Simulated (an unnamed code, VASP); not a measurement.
# Pt (S9(221) boundary in fcc Pt, shift (0.25, 0.5)) in two plane-wave programs

Wanted: the spread between two codes on one cell, functional and k mesh. Of the first pair: The structure shown is the start of the unnamed-code relaxation below; VASP solves that cell, so the two are compared at the walk's first step.

Calculated with the unnamed code; plane waves, with VASP 6.6.1 beside it; PBE.

**1. The structure**

The cell holds 29 atoms: 29 Pt. Cell: a = 2.773 Å, b = 8.319 Å, c = 30.655 Å, α = 90.0°, β = 90.0°, γ = 90.0°. It derives from Pt. As first built, before any earlier steps moved the atoms or strained the cell (in the runner's words): plane [2, 2, 1]; removed 2; opened 0.7. Vacuum lies along c.

**2. The unnamed code: relaxation, PBE**

The unnamed code runs on its PAW soft_1 files.

The two programs are compared at the cell with which this relaxation starts, whose forces are those of its first step.

File input.yaml:

```yaml
crystal:
  lattice:
    - [2.7731313745, 0.0, 0.0]
    - [0.0, 8.3193941234, 0.0]
    - [0.0, 0.0, 30.6553666657]
  atoms:
    - { symbol: Pt, position: [0.5000000002, 0.388888889, 0.1631035784] }
    - { symbol: Pt, position: [2.0e-10, 0.6666666667, 0.1844255655] }
    - { symbol: Pt, position: [0.5000000002, 0.9444444445, 0.2057475526] }
    - { symbol: Pt, position: [2.0e-10, 0.2222222223, 0.2270695398] }
    - { symbol: Pt, position: [0.5000000002, 0.5000000001, 0.2483915269] }
    - { symbol: Pt, position: [1.0e-10, 0.7777777778, 0.269713514] }
    - { symbol: Pt, position: [0.5000000001, 0.0555555556, 0.2910355011] }
    - { symbol: Pt, position: [1.0e-10, 0.3333333334, 0.3123574883] }
    - { symbol: Pt, position: [0.5000000001, 0.6111111111, 0.3336794754] }
    - { symbol: Pt, position: [1.0e-10, 0.8888888889, 0.3550014625] }
    - { symbol: Pt, position: [0.5000000001, 0.1666666667, 0.3763234496] }
    - { symbol: Pt, position: [0.0, 0.4444444445, 0.3976454367] }
    - { symbol: Pt, position: [0.5, 0.7222222222, 0.4189674239] }
    - { symbol: Pt, position: [0.0, 0.0, 0.440289411] }
    - { symbol: Pt, position: [0.75, 0.2222222222, 0.4844458991] }
    - { symbol: Pt, position: [0.7500000001, 0.6666666667, 0.5270898733] }
    - { symbol: Pt, position: [0.2500000001, 0.3888888889, 0.5484118605] }
    - { symbol: Pt, position: [0.7500000001, 0.1111111111, 0.5697338476] }
    - { symbol: Pt, position: [0.2500000001, 0.8333333334, 0.5910558347] }
    - { symbol: Pt, position: [0.7500000001, 0.5555555556, 0.6123778218] }
    - { symbol: Pt, position: [0.2500000001, 0.2777777778, 0.6336998089] }
    - { symbol: Pt, position: [0.7500000002, 1.0e-10, 0.6550217961] }
    - { symbol: Pt, position: [0.2500000002, 0.7222222223, 0.6763437832] }
    - { symbol: Pt, position: [0.7500000002, 0.4444444445, 0.6976657703] }
    - { symbol: Pt, position: [0.2500000002, 0.1666666667, 0.7189877574] }
    - { symbol: Pt, position: [0.7500000002, 0.888888889, 0.7403097446] }
    - { symbol: Pt, position: [0.2500000003, 0.6111111112, 0.7616317317] }
    - { symbol: Pt, position: [0.7500000003, 0.3333333334, 0.7829537188] }
    - { symbol: Pt, position: [0.2500000003, 0.0555555557, 0.8042757059] }
kpoints:
  mp_grid: { grid: [8, 3, 1] }
hamiltonian:
  xc: pbe
  pseudopotentials: { kind: paw, paw: { folder: soft_1 } }
scf:
  occupations: { method: fermi_dirac, width: 0.1 }
relax:
  f_tol: 0.03
  max_steps: 80
  constraints: [{ sites: [0, 1, 2, 3, 4] }]
```

Started as:

```
dft run input.yaml --threads 4 --pin off --max-ram 15360MiB --backend cpu --events-out ev --progress --plain --runs-dir out
```

Numbers of over 12 decimals in the logs are rounded to 6 here.

What it wrote:

```text
Engine: dft, aarch64-unknown-linux-gnu
Pseudopotentials: kind: paw
Pseudopotential: Pt, paw, valence charge 18, recommended cutoff 420 eV (normal), soft_1/Pt.paw
Functional definition: PBE
  parameter kappa = 0.804
  parameter beta = 0.066725
  exchange = pbe_x(kappa = kappa, mu = beta*pi^2/3)
  correlation = pbe_c(beta = beta)
Crystal: 29 atoms, lattice volume = 707.243 Å³
Basis set: ecut = 420 eV, 13881 PW (Γ), exchange–correlation on 40×120×432 points (8 copies of the dense FFT grid, shifted against one another)
Bands: 314, of which v1, the nominal top of the filled ones, is band 261 counted from 1 (260 counted from 0)
Symmetry: 1 space group operations
Space group: P1 (ITA 1), of the structure as read, at distance tolerance 8.9e-5 Å
k-points: 13 of 24 (time reversal used)
Non-local potential: Pt, projectors of the file, l = 0: 3, l = 1: 2, l = 2: 2, l = 3: 1
PAW form: soft (Blöchl's): semilocal exchange-correlation on the pseudo side does not see the compensation charge
PAW one-centre angular grid: Pt, 590 points (default); XC on 64 Gauss nodes
Initial density: superposition of atomic densities (neutral atoms: chi_scale 0, normalization atom)
Initial wavefunctions: pseudopotential atomic-orbital guess
Functional: x = pbe(κ = 0.804, μ = 0.219515), c = pbe(β = 0.066725)
SCF iter   1: F=—  HF=-363218.674364 eV  |F-HF|=—  |Δ(HF+E_count)|=         —  Δρ=7.08e-2  dr2=4.75e1  ethr=3.10e-3  ⟨swp⟩=6.1  Hψ=14699  notcnv=0  defer=122
preconditioner: auto → LDOS  [metal: Δε(μ)=0.006 eV  Ē_g=7.504 eV  σ=0.100 eV  W_gap=0.02  n_scr=204 (ndim 8)  ℏωp=23.8 eV  f_vac=0.312  D(μ)=48.07/eV (n_scr^D=540)  β→1.0]
SCF iter   2: F=—  HF=-363216.396868 eV  |F-HF|=—  |Δ(HF+E_count)|=    2.28e0  Δρ=5.79e-2  dr2=2.61e1  ethr=3.10e-3  ⟨swp⟩=3.0  Hψ=9797  notcnv=0  defer=336
SCF iter   3: F=—  HF=-363208.936906 eV  |F-HF|=—  |Δ(HF+E_count)|=    7.46e0  Δρ=1.09e-2  dr2=2.13e0  ethr=3.10e-3  ⟨swp⟩=2.0  Hψ=7730  notcnv=0  defer=364
SCF iter   4: F=—  HF=-363208.730456 eV  |F-HF|=—  |Δ(HF+E_count)|=   2.06e-1  Δρ=3.45e-3  dr2=4.51e-1  ethr=4.07e-4  ⟨swp⟩=2.5  Hψ=6675  notcnv=0  defer=358
SCF iter   5: F=—  HF=-363208.679263 eV  |F-HF|=—  |Δ(HF+E_count)|=   5.12e-2  Δρ=1.56e-3  dr2=4.19e-2  ethr=8.64e-5  ⟨swp⟩=2.0  Hψ=5620  notcnv=0  defer=358
SCF iter   6: F=—  HF=-363208.675321 eV  |F-HF|=—  |Δ(HF+E_count)|=   3.94e-3  Δρ=5.98e-4  dr2=5.50e-3  ethr=8.03e-6  ⟨swp⟩=2.3  Hψ=5659  notcnv=0  defer=358
SCF iter   7: F=—  HF=-363208.674731 eV  |F-HF|=—  |Δ(HF+E_count)|=   5.90e-4  Δρ=2.73e-4  dr2=1.30e-3  ethr=1.05e-6  ⟨swp⟩=2.0  Hψ=5595  notcnv=0  defer=358
SCF iter   8: F=—  HF=-363208.674739 eV  |F-HF|=—  |Δ(HF+E_count)|=   8.93e-6  Δρ=1.21e-4  dr2=2.14e-4  ethr=2.50e-7  ⟨swp⟩=2.0  Hψ=5533  notcnv=0  defer=358
SCF iter   9: F=—  HF=-363208.674715 eV  |F-HF|=—  |Δ(HF+E_count)|=   2.47e-5  Δρ=5.51e-5  dr2=4.24e-5  ethr=4.10e-8  ⟨swp⟩=2.0  Hψ=5674  notcnv=0  defer=358
SCF iter  10: F=-363208.674706 eV  HF=-363208.674711 eV  |F-HF|=5.72e-6  |Δ(HF+E_count)|=   3.57e-6  Δρ=2.26e-5  dr2=7.89e-6  ethr=4.31e-9  ⟨swp⟩=4.0  Hψ=12654  notcnv=0
SCF 1 converged in 10 iterations: F = -363208.674706 eV  dr2 = 7.89e-6
  greatest PAW one-centre occupation: 1.000 electrons in one spin orbital (limit 2), on the Pt atom at site 21 (counted from 0), in its partial waves of l = 0
relax step   1: F+E_penalty+E_count = -363208.67470552 eV  Δ(F+E_penalty+E_count) = +0.000e0 eV  max|allowed force component| = 1.952e0 eV/Å  Δτ_max = 0.0000 Å  (10 SCF iters, dr2 threshold 2.25e-5 eV, accepted)
[...]
relax step  12: F+E_penalty+E_count = -363211.46021649 eV  Δ(F+E_penalty+E_count) = -7.061e-3 eV  max|allowed force component| = 5.847e-2 eV/Å  Δτ_max = 0.1943 Å  (11 SCF iters, accepted)
[...]
relax step  13: F+E_penalty+E_count = -363211.46178893 eV  Δ(F+E_penalty+E_count) = -1.572e-3 eV  max|allowed force component| = 3.979e-2 eV/Å  Δτ_max = 0.0276 Å  (9 SCF iters, accepted)
[...]
relax step  14: F+E_penalty+E_count = -363211.46247784 eV  Δ(F+E_penalty+E_count) = -6.889e-4 eV  max|allowed force component| = 1.075e-2 eV/Å  Δτ_max = 0.0170 Å  (8 SCF iters, accepted)
SCF converged after 8 iterations
Free energy (F): -363211.462478 eV
Harris-Foulkes:  -363211.462478 eV  (|F-HF|=2.24e-8)
Internal energy: -363209.863424 eV  (E = F + TS)
E sigma→0 (E₀):  -363210.662951 eV
Entropy (-TS):   -1.599054 eV (-55.140 meV/atom)
Fermi energy:    12.291597 eV
--- Per-component energies (eV) ---
  E_band       = -9362.429895
  E_kinetic    = 17280.774180
  E_local      = -688572.020326  (includes V_loc(G=0)·N_el)
  E_nonlocal   = 5909.940545
  E_hartree    = 336535.761889
  E_xc         = -6720.747919
  E_vxc        = -7846.746700  (∫ρ·V_xc dr)
  E_paw        = -275029.683907  (= ΣΔE_a)
  E_vpaw       = -9205.898203  (= ΣTr[D̂ρ^β])
  E_aug_tail   = 0.032753  (compensation charges beyond the density's cutoff)
  E_ewald      = 247386.079362
  E_smearing   = -1.599054  (= −TS)
  E_closure    = -0.000000  (closes the sum)
  Σ components = -363211.462478   (vs F -363211.462478, Δ=0.00e0)
--- Forces (eV/Å), atoms counted from 1 ---
  atom   1  Pt    -0.00058892     0.31280691     0.36796173
  atom   2  Pt    -0.00132128     0.32861178    -0.16514674
  atom   3  Pt     0.00168724    -0.27501231    -0.20792186
  atom   4  Pt     0.00571418    -0.49177875    -0.63990886
  atom   5  Pt     0.00921748     0.14110137     0.64699042
  atom   6  Pt    -0.00195171    -0.00243714     0.00122093
  atom   7  Pt    -0.00077967    -0.00278333     0.00015835
  atom   8  Pt    -0.00242265     0.00216453    -0.00480513
  atom   9  Pt    -0.00054187     0.00212595     0.00276297
  atom  10  Pt    -0.00336001     0.00289097     0.00140549
  atom  11  Pt    -0.00540994    -0.00196085    -0.00327652
  atom  12  Pt    -0.00268188    -0.00359997    -0.00262342
  atom  13  Pt    -0.00251092     0.00181427     0.00195698
  atom  14  Pt    -0.00013805     0.00154684     0.00342304
  atom  15  Pt     0.01075407     0.00051345    -0.00102161
  atom  16  Pt     0.00974253     0.00045757    -0.00325508
  atom  17  Pt     0.00243508    -0.00296707    -0.00169447
  atom  18  Pt     0.00081865    -0.00104467     0.00187828
  atom  19  Pt    -0.00190609    -0.00194692     0.00162873
  atom  20  Pt    -0.00606616    -0.00137324     0.00137835
  atom  21  Pt    -0.00204180     0.00092332    -0.00064116
  atom  22  Pt    -0.00229220    -0.00381898    -0.00539302
  atom  23  Pt    -0.00179779    -0.00114845     0.00470793
  atom  24  Pt    -0.00096213    -0.00380852    -0.00108619
  atom  25  Pt    -0.00332091     0.00153850     0.00086342
  atom  26  Pt    -0.00101129    -0.00101804     0.00044479
  atom  27  Pt     0.00024135     0.00044302     0.00180451
  atom  28  Pt    -0.00011885     0.00067241    -0.00160675
  atom  29  Pt     0.00056787    -0.00298282    -0.00019167
  max |Σ_I F_I| component: 7.02e-5 eV/Å
--- Relaxed structure (14 steps of the walk, 14 accepted, 0 SCFs on fresh bases) ---
  F+E_penalty+E_count = -363211.46247784 eV   max|allowed force component| = 1.075e-2 eV/Å
  atoms:
    - { symbol: Pt, position: [0.5000000002, 0.388888889, 0.1631035784] }
    - { symbol: Pt, position: [2.0e-10, 0.6666666667, 0.1844255655] }
    - { symbol: Pt, position: [0.5000000002, 0.9444444445, 0.2057475526] }
    - { symbol: Pt, position: [2.0e-10, 0.2222222223, 0.227070] }
    - { symbol: Pt, position: [0.5000000002, 0.5000000001, 0.248392] }
    - { symbol: Pt, position: [0.00115115, 0.784088, 0.272363] }
    - { symbol: Pt, position: [0.501440, 0.067714, 0.293493] }
    - { symbol: Pt, position: [0.00176932, 0.345107, 0.315890] }
    - { symbol: Pt, position: [0.501978, 0.623667, 0.337119] }
    - { symbol: Pt, position: [0.00244807, 0.909455, 0.358419] }
    - { symbol: Pt, position: [0.502809, 0.187325, 0.382970] }
    - { symbol: Pt, position: [0.00246176, 0.470191, 0.404671] }
    - { symbol: Pt, position: [0.502729, 0.741714, 0.423218] }
    - { symbol: Pt, position: [0.00258674, 0.018057, 0.449412] }
    - { symbol: Pt, position: [0.501436, 0.305502, 0.468093] }
    - { symbol: Pt, position: [0.503406, 0.804720, 0.506081] }
    - { symbol: Pt, position: [0.00413885, 0.518705, 0.525197] }
    - { symbol: Pt, position: [0.505189, 0.242277, 0.550516] }
    - { symbol: Pt, position: [0.00539449, 0.970369, 0.569123] }
    - { symbol: Pt, position: [0.506375, 0.689154, 0.591561] }
    - { symbol: Pt, position: [0.00665958, 0.409477, 0.615714] }
    - { symbol: Pt, position: [0.506995, 0.122825, 0.635956] }
    - { symbol: Pt, position: [0.00726047, 0.849947, 0.659332] }
    - { symbol: Pt, position: [0.507328, 0.573971, 0.679952] }
    - { symbol: Pt, position: [0.00749661, 0.288335, 0.699679] }
    - { symbol: Pt, position: [0.507402, 1.001070, 0.728239] }
    - { symbol: Pt, position: [0.00739867, 0.730364, 0.748544] }
    - { symbol: Pt, position: [0.507364, 0.465079, 0.767873] }
    - { symbol: Pt, position: [0.00728994, 0.193979, 0.783846] }
```

Elapsed: 28 min, on 4 threads of Arm Neoverse V1, shared host; peak memory 4.9 GiB.

In the SCF lines HF is the Harris–Foulkes energy and dr2 the Hartree energy of the density residual, in eV; the loop may stop once dr2 is under the threshold and the program's other checks hold. Hψ counts applications of the Hamiltonian.

(Part 1 of 3 ends here.)

[Lines on the potential files, build, host, timing and source positions are cut from VASP's logs without a mark.]

[Logs are printed without paths, hosts, clocks, repeated set-up lines and the standing remarks that a program may print on its own settings, such as how far it seeks lower states.]

[Hosts, paths, dates, database ids (printed as entryN), source tags and the programs' standing remarks are cut or masked in the printed files.]

[VASP runs that did not converge can be left out without a line of their own.]
